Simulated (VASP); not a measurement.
# Al3Cu2 in VASP: a series of runs

Runs on Al3Cu2. Level: PBEsol. Tasks: single point.

Everything below comes from runs of VASP 6.6.1. Logs are shortened: lines on timing, memory, paths and dates and some standing lists are left out, and cuts for length are marked.

**1. The cell of the first run**

The cell holds a disordered packing, 20 atoms: a = 6.895 Å, b = 6.976 Å, c = 7.003 Å, α = 89.88°, β = 90.99°, γ = 93.07°.

**2. Single point, PBEsol**

INCAR reads:

```
SYSTEM = Al3Cu2
  PREC = Accurate
  ENCUT = 520
  EDIFF = 1E-6
  ISMEAR = -1
  SIGMA = 0.0595
  LREAL = Auto
  LASPH = .TRUE.
  NELM = 100
  ALGO = Normal
  ISIF = 2
  LWAVE = .FALSE.
  LCHARG = .TRUE.
  GGA = PS
  LELF = .TRUE.
  LVHAR = .TRUE.
  NBANDS = 78
  ISYM = 0
```

KPOINTS reads:

```
Automatic mesh
0
Gamma
  1 1 1
  0.25 0.25 0.25
```

POSCAR reads:

```
Al3Cu2
1.0
    6.8921920000     -0.1854640000     -0.0600550000
   -0.1854640000      6.9738980000      0.0067840000
   -0.0600550000      0.0067840000      7.0022850000
Al Cu
12 8
Direct
    0.6451829661      0.1481861400      0.8291846402
    0.2387881533      0.9077166883      0.6114400474
    0.0450928790      0.1001161560      0.9524242251
    0.5146428968      0.6539199068      0.3256190924
    0.8510080362      0.4519794776      0.9414179884
    0.7003813621      0.5119807455      0.6198455398
    0.9076202263      0.1421511528      0.5296634997
    0.7629053148      0.8132585471      0.1010194719
    0.1834285780      0.3598614234      0.3937996673
    0.1251939876      0.7142140213      0.1480311494
    0.4004947645      0.3221779191      0.1072251498
    0.3607453020      0.6209737988      0.8315643926
    0.9147043134      0.7949234083      0.4600462288
    0.8701947260      0.1755196540      0.2119149419
    0.2633805913      0.0246270423      0.2837761176
    1.0128625531      0.7379595231      0.8128092677
    0.3147876400      0.2788651227      0.7625079172
    0.5773866034      0.8700305409      0.6290064836
    0.8143998424      0.4987504039      0.3025365662
    0.5266329420      0.1698674818      0.5210731297
```

Potentials or basis: VASP PAW PBE potentials, release 64 (Al, Cu).

Launch:

```sh
cat potpaw_PBE.64/Al/POTCAR potpaw_PBE.64/Cu/POTCAR > POTCAR
mpirun -np 1 vasp_std > vasp.out
```

OUTCAR:

```text
SYSTEM = Al3Cu2
   PREC = Accurate
   ENCUT = 520
   EDIFF = 1E-6
   ISMEAR = -1
   LREAL = Auto
   LASPH = .TRUE.
   NELM = 100
   ISIF = 2
   GGA = PS
   ISYM = 0

 ion  position               nearest neighbor table
   1  0.645  0.148  0.829-  20 2.30  18 2.42  17 2.53   5 2.60   7 2.80  11 2.91   3 2.91   6 2.94
                            14 3.07   8 3.14
   2  0.239  0.908  0.611-  18 2.36  16 2.39  15 2.44  13 2.54  12 2.68  20 2.71  17 2.82   7 2.93
                             3 3.10   4 3.36
   3  0.045  0.100  0.952-  14 2.28  17 2.57  16 2.71  15 2.81   5 2.86   1 2.91   8 2.92  11 3.01
                            10 3.09   2 3.10   7 3.11
   4  0.515  0.654  0.326-  19 2.39   8 2.55  18 2.62   6 2.63  11 2.84  10 2.99  13 3.01   9 3.03
                             2 3.36
   5  0.851  0.452  0.941-  16 2.41   6 2.51  19 2.57   1 2.60  14 2.71   3 2.86   8 2.86  10 2.93

   6  0.700  0.512  0.620-  19 2.37   5 2.51   4 2.63  13 2.66  18 2.68  20 2.70  16 2.92  12 2.93
                             1 2.94   7 3.09
   7  0.908  0.142  0.530-  14 2.25  13 2.48   9 2.56  20 2.64   1 2.80   2 2.93  18 2.98  19 3.04
                             6 3.09   3 3.11
   8  0.763  0.813  0.101-   4 2.55  10 2.64  19 2.64  14 2.71  13 2.71  16 2.75   5 2.86   3 2.92
                             1 3.14
   9  0.183  0.360  0.394-  11 2.55  15 2.55   7 2.56  14 2.75  17 2.79  19 2.83  20 2.90   4 3.03
                            10 3.05
  10  0.125  0.714  0.148-  16 2.47  15 2.50   8 2.64  13 2.72  19 2.78  12 2.87   5 2.93   4 2.99
                             9 3.05   3 3.09
  11  0.400  0.322  0.107-  17 2.49   9 2.55  15 2.56   4 2.84  12 2.86   1 2.91   3 3.01
  12  0.361  0.621  0.832-  17 2.44  16 2.58  18 2.65   2 2.68  11 2.86  10 2.87   6 2.93
  13  0.915  0.795  0.460-  19 2.41   7 2.48   2 2.54  16 2.59   6 2.66  18 2.70   8 2.71  10 2.72
                             4 3.01
  14  0.870  0.176  0.212-   7 2.25   3 2.28  19 2.40   8 2.71   5 2.71   9 2.75   1 3.07
  15  0.263  0.025  0.284-   2 2.44  10 2.50   9 2.55  11 2.56  20 2.61   3 2.81
  16  0.013  0.738  0.813-   2 2.39   5 2.41  10 2.47  12 2.58  13 2.59   3 2.71   8 2.75   6 2.92

  17  0.315  0.279  0.763-  20 2.40  12 2.44  11 2.49   1 2.53   3 2.57   9 2.79   2 2.82
  18  0.577  0.870  0.629-  20 2.27   2 2.36   1 2.42   4 2.62  12 2.65   6 2.68  13 2.70   7 2.98

  19  0.814  0.499  0.303-   6 2.37   4 2.39  14 2.40  13 2.41   5 2.57   8 2.64  10 2.78   9 2.83
                             7 3.04
  20  0.527  0.170  0.521-  18 2.27   1 2.30  17 2.40  15 2.61   7 2.64   6 2.70   2 2.71   9 2.90

IMPORTANT INFORMATION: All symmetrisations will be switched off!
NOSYMM: (Re-)initialisation of all symmetry stuff for point group C_1.

----------------------------------------------------------------------------------------

                                     Primitive cell

  volume of cell :     336.3018

  direct lattice vectors                    reciprocal lattice vectors
     6.892192000 -0.185464000 -0.060055000     0.145206421  0.003860415  0.001241621
    -0.185464000  6.973898000  0.006784000     0.003860415  0.143494598 -0.000105913
    -0.060055000  0.006784000  7.002285000     0.001241621 -0.000105913  0.142821277

  length of vectors
     6.894948445  6.976366979  7.002545812     0.145263034  0.143546555  0.142826713

  position of ions in fractional coordinates (direct lattice)
     0.645182966  0.148186140  0.829184640
     0.238788153  0.907716688  0.611440047
     0.045092879  0.100116156  0.952424225
     0.514642897  0.653919907  0.325619092
     0.851008036  0.451979478  0.941417988
     0.700381362  0.511980745  0.619845540
[... 12 lines left out ...]
     0.814399842  0.498750404  0.302536566
     0.526632942  0.169867482  0.521073130

  ion indices of the primitive-cell ions
   primitive index   ion index
                 1           1
                 2           2
                 3           3
                 4           4
                 5           5
                 6           6
[... 12 lines left out ...]
                19          19
                20          20

----------------------------------------------------------------------------------------

 KPOINTS: Automatic mesh

Automatic generation of k-mesh.
 Grid dimensions read from file:
 generate k-points for:    1    1    1

 Generating k-lattice:

  Cartesian coordinates                     Fractional coordinates (reciprocal lattice)
     0.145206421  0.003860415  0.001241621     1.000000000 -0.000000000  0.000000000
     0.003860415  0.143494598 -0.000105913    -0.000000000  1.000000000  0.000000000
     0.001241621 -0.000105913  0.142821277     0.000000000  0.000000000  1.000000000

  Length of vectors
     0.145263034  0.143546555  0.142826713

  Shift w.r.t. Gamma in fractional coordinates (k-lattice)
     0.250000000  0.250000000  0.250000000

 Subroutine IBZKPT returns following result:
 ===========================================

 Found      1 irreducible k-points:

 Following reciprocal coordinates:
            Coordinates               Weight
  0.250000  0.250000  0.250000      2.000000
   k-points           NKPTS =      1   k-points in BZ     NKDIM =      1   number of bands    NBANDS=     78
   number of dos      NEDOS =    301   number of ions     NIONS =     20
   total plane-waves  NPLWV = 157464
   dimension x,y,z NGX =    54 NGY =   54 NGZ =   54
   dimension x,y,z NGXF=   108 NGYF=  108 NGZF=  108
   ions per type =              12   8
   NGX,Y,Z   is equivalent  to a cutoff of  13.02, 12.87, 12.82 a.u.
   NGXF,Y,Z  is equivalent  to a cutoff of  26.04, 25.74, 25.64 a.u.
 SYSTEM =  Al3Cu2
   PREC   = accura    normal or accurate (medium, high low for compatibility)
   ISTART =      0    job   : 0-new  1-cont  2-samecut
   ICHARG =      2    charge: 1-file 2-atom 10-const
   ISPIN  =      1    spin polarized calculation?
   LNONCOLLINEAR =      F non collinear calculations
   LSORBIT =      F    spin-orbit coupling
   LASPH  =      T    aspherical Exc in radial PAW
   ENCUT  =  520.0 eV  38.22 Ry    6.18 a.u.  12.82 12.97 13.02*2*pi/ulx,y,z
   NELM   =    100;   NELMIN=  2; NELMDL= -5     # of ELM steps
   EDIFF  = 0.1E-05   stopping-criterion for ELM
   LREAL  =      T    real-space projection
   EDIFFG = 0.1E-04   stopping-criterion for IOM
   NSW    =      0    number of steps for IOM
   IBRION =     -1    ionic relax: 0-MD 1-quasi-New 2-CG
   NFREE  =      0    steps in history (QN), initial steepest desc. (CG)
   ISIF   =      2    stress and relaxation
   ISYM   =      0    0-nonsym 1-usesym 2-fastsym
   POTIM  = 0.5000    time-step for ionic-motion
   TEBEG  =    0.0;   TEEND  =   0.0 temperature during run
   PSTRESS=    0.0 pullay stress
   NELECT =     124.0000    total number of electrons
   NUPDOWN=      -1.0000    fix difference up-down
   EMIN   =  10.00;   EMAX   =-10.00  energy-range for DOS
   EFERMI =   0.00;   METHOD = LEGACY
   ISMEAR =    -1;   SIGMA  =   0.06  broadening in eV -4-tet -1-fermi 0-gaus
   EFERMI_NEDOS =   21; number of points for ismear=-14 and -15
   IALGO  =     38    algorithm
   IMIX   =      4    mixing-type and parameters
     AMIX     =   0.40;   BMIX     =  1.00
     AMIX_MAG =   1.60;   BMIX_MAG =  1.00
  volume/ion in A,a.u.               =      16.82       113.47
  Fermi-wavevector in a.u.,A,eV,Ry     =   1.173921  2.218390 18.750072  1.378091
  Thomas-Fermi vector in A             =   2.310327
   LORBIT       =      0    0 simple, 1 ext, 2 COOP (PROOUT), +10 PAW based schemes
   GGA     = PS    functional components
   LHFCALC =     F    Hartree Fock is set to
   AEXX    =    0.0000 exact exchange contribution
   IVDW    =     0    specifies the selected vdW correction
   LEPSILON=     F    determine dielectric tensor
   LRPA    =     F    only Hartree local field effects (RPA)
 non-spin polarized calculation
  energy-cutoff  :      520.00
  volume of cell :      336.30
 maximum number of plane-waves:      9078
 NGX is ok and might be reduce to    54
   NGX = 25   NGY = 25   NGZ = 27

 number of electron     123.9999980 magnetization

 Free energy of the ion-electron system (eV)
  ---------------------------------------------------
  ext. energy  EPLUGINS =         0.00000000
  ---------------------------------------------------
  free energy    TOTEN  =       -80.79864417 eV

  energy without entropy =      -80.77341870  energy(sigma->0) =      -80.78603144

 E-fermi :   6.6617     XC(G=0): -10.4008

 val. band max:        6.4310231191   @ k =   0.2500   0.2500   0.2500
 cond. band min:       6.9014057797   @ k =   0.2500   0.2500   0.2500
 fundamental gap:      0.4703826606
 Fermi energy:         6.6616578785

 k-point     1 :       0.2500    0.2500    0.2500
  band No.  band energies     occupation
      1      -3.0716      2.00000
      2      -1.9826      2.00000
      3      -1.7626      2.00000
      4      -1.2001      2.00000
      5      -0.5101      2.00000
      6      -0.3363      2.00000
[... 66 lines left out ...]
     73       8.8404      0.00000
     74       9.1545      0.00000
 [bands above 74 left out]

------------------------ aborting loop because EDIFF is reached ----------------------------------------

  FORCE on cell =-STRESS in cart. coord.  units (eV):
  Direction    XX          YY          ZZ          XY          YZ          ZX
  --------------------------------------------------------------------------------------
  -------------------------------------------------------------------------------------
  Total      -16.0707595     -1.0581760     -3.5514148    -11.0071399     -3.5950456    -10.9509042
  in kB      -76.5628058     -5.0412629    -16.9193174    -52.4391839    -17.1271792    -52.1712710
  external PRESSURE =     -32.8411287 kB  Pullay stress =       0.0000000 kB

 VOLUME and BASIS-vectors are now :
 -----------------------------------------------------------------------------
  energy-cutoff  :      520.00
  volume of cell :      336.30
      direct lattice vectors                 reciprocal lattice vectors
     6.892192000 -0.185464000 -0.060055000     0.145206421  0.003860415  0.001241621
    -0.185464000  6.973898000  0.006784000     0.003860415  0.143494598 -0.000105913
    -0.060055000  0.006784000  7.002285000     0.001241621 -0.000105913  0.142821277

 POSITION                                       TOTAL-FORCE (eV/Angst)
 -----------------------------------------------------------------------------------
      4.36944      0.91940      5.76845         0.210661      0.056451      1.477484
      1.44070      6.29019      4.27329        -0.119503      0.427871     -0.047608
      0.23502      0.69630      6.66712         0.996341     -1.123010     -0.982590
      3.40618      4.46713      2.25361        -1.208098      0.701250      0.119540
      5.72495      3.00061      6.54404         0.279755     -0.211133      1.085070
      4.69498      3.44481      4.30175        -0.076425      0.069570      0.234242
[... 12 lines left out ...]
      5.50233      3.32924      2.07292         0.597916     -0.331821     -0.595455
      3.56686      1.09050      3.61823        -0.266531      0.929601     -2.005813
 -----------------------------------------------------------------------------------
    total drift:                               -0.003150     -0.001175      0.002663

  FREE ENERGIE OF THE ION-ELECTRON SYSTEM (eV)
  ---------------------------------------------------
  free  energy   TOTEN  =       -80.7986441713 eV

  energy  without entropy=      -80.7734187040  energy(sigma->0) =      -80.78603144
```

Run time: 2.6 min. Hardware: 1 thread of Intel Xeon 8259CL, shared host; peak memory 0.36 GiB.

What came out:

- Free energy: -80.7986 eV
- Pressure: -3.3 GPa
- Largest force: 2.227 eV/Å

Forces in eV/Å, atoms in the order of the input:
```
Al   0.211  0.056  1.477
Al  -0.120  0.428 -0.048
Al   0.996 -1.123 -0.983
Al  -1.208  0.701  0.120
Al   0.280 -0.211  1.085
Al  -0.076  0.070  0.234
Al  -0.357 -0.293  1.861
Al   0.161  0.706 -0.693
Al  -0.049  0.487  0.714
Al   0.321 -0.374  0.343
Al   0.904 -0.357 -0.343
Al  -0.118  0.566  0.081
Cu   0.118 -0.145 -0.254
Cu  -0.964  0.059 -0.926
Cu  -0.315  0.161 -0.230
Cu  -0.429  0.410 -0.017
Cu  -0.519 -0.064 -0.219
Cu   0.833 -1.676  0.399
Cu   0.598 -0.332 -0.595
Cu  -0.267  0.930 -2.006
```

Levels at points of the mesh, in eV from the Fermi level:
| k point | band 58 | band 59 | band 60 | band 61 | band 62 | band 63 | band 64 | band 65 | band 66 | band 67 |
| --- | --- | --- | --- | --- | --- | --- | --- | --- | --- | --- |
| (0.25, 0.25, 0.25) | -1.59 | -1.47 | -1.33 | -0.49 | -0.23 | 0.24 | 0.35 | 0.46 | 0.71 | 0.95 |

Caveat: the k points lie up to 0.91 Å⁻¹ apart; the atoms stand as in a frame of molecular dynamics; the PAW data sets were made with another functional, which shifts forces and pressure a little.

**3. Single point, PBEsol**

INCAR reads:

```
PREC = Accurate ; ENCUT = 520
EDIFF = 1E-6 ; ISMEAR = -1
SIGMA = 0.0595 ; LREAL = Auto
LASPH = T ; NELM = 80
ALGO = Normal ; ISIF = 2
LWAVE = F ; LCHARG = F
GGA = PS ; ISYM = 0
NBANDS = 78
```

KPOINTS is that of step 2.

POSCAR reads:

```
Al3Cu2
1.0
    6.8921920000     -0.1854640000     -0.0600550000
   -0.1854640000      6.9738980000      0.0067840000
   -0.0600550000      0.0067840000      7.0022850000
Al Cu
12 8
Direct
    0.6388645293      0.1555008507      0.8396667790
    0.2454169841      0.8988876632      0.6139650790
    0.1403210118      0.0392541149      0.9456519805
    0.5029106800      0.7894884003      0.3116524694
    0.9554159705      0.4327019098      0.9499239257
    0.7209126990      0.5064075460      0.6450148692
    0.9201978970      0.1569644146      0.6059501489
    0.7790113864      0.8620648504      0.0449929246
    0.1860341625      0.3999215792      0.4225145383
    0.1574877297      0.6680572094      0.1939073924
    0.4707518149      0.3123236252      0.1194588905
    0.3508886167      0.6314917314      0.8629545321
    0.9200817695      0.7831295036      0.4275893883
    0.8704793560      0.1670306553      0.1826106052
    0.2245599892      0.0240475882      0.2894113581
    1.0077648149      0.7374153896      0.8280340903
    0.2820697435      0.2975621420      0.7333072043
    0.6002901862      0.8358243584      0.6700173150
    0.8310292698      0.5064182858      0.2876683713
    0.5252910909      0.1860850667      0.4823573955
```

Potentials or basis: VASP PAW PBE potentials, release 64 (Al, Cu).

Launch:

```sh
cat potpaw_PBE.64/Al/POTCAR potpaw_PBE.64/Cu/POTCAR > POTCAR
mpirun -np 1 vasp_std > vasp.out
```

It took 2.4 min on 1 thread of Intel Xeon 8259CL, shared host; peak memory 0.37 GiB.

It converged, with:

* Free energy: -81.6039 eV
* Pressure: -6.4 GPa
* Largest force: 1.718 eV/Å

Forces in eV/Å, atoms in the order of the input:
```
Al  -0.416  0.274 -0.026
Al   0.356  0.234 -0.430
Al  -0.288  0.461  0.928
Al   1.030  0.169  0.416
Al  -0.239 -1.117  0.137
Al   0.044  0.281 -0.750
Al   0.349 -0.304 -1.100
Al  -0.124 -1.019  0.349
Al  -0.106 -0.836 -0.008
Al  -0.986  1.047 -0.772
Al  -0.206  0.166  0.940
Al   0.491 -0.118 -0.298
Cu  -0.173  1.389  0.996
Cu  -0.123  0.430  0.328
Cu  -0.157  0.435 -0.059
Cu  -0.020  0.361 -0.845
Cu   0.461 -0.566  0.485
Cu   0.427  0.070  0.183
Cu  -0.475 -1.352 -0.341
Cu   0.155 -0.002 -0.133
```

Stress tensor (GPa, compression positive):
```
-13.97  -5.32  -5.82
 -5.32   0.47  -2.15
 -5.82  -2.15  -5.67
```

Levels at points of the mesh, in eV from the Fermi level:
```tsv
k point	band 59	band 60	band 61	band 62	band 63	band 64	band 65	band 66
(0.25, 0.25, 0.25)	-1.27	-1.11	-0.37	-0.18	0.18	0.47	0.60	0.75
```

Caveat: the k points lie up to 0.91 Å⁻¹ apart; the atoms stand as in a frame of molecular dynamics; the PAW data sets were made with another functional, which shifts forces and pressure a little.

(Continued in part 2 of 2.)
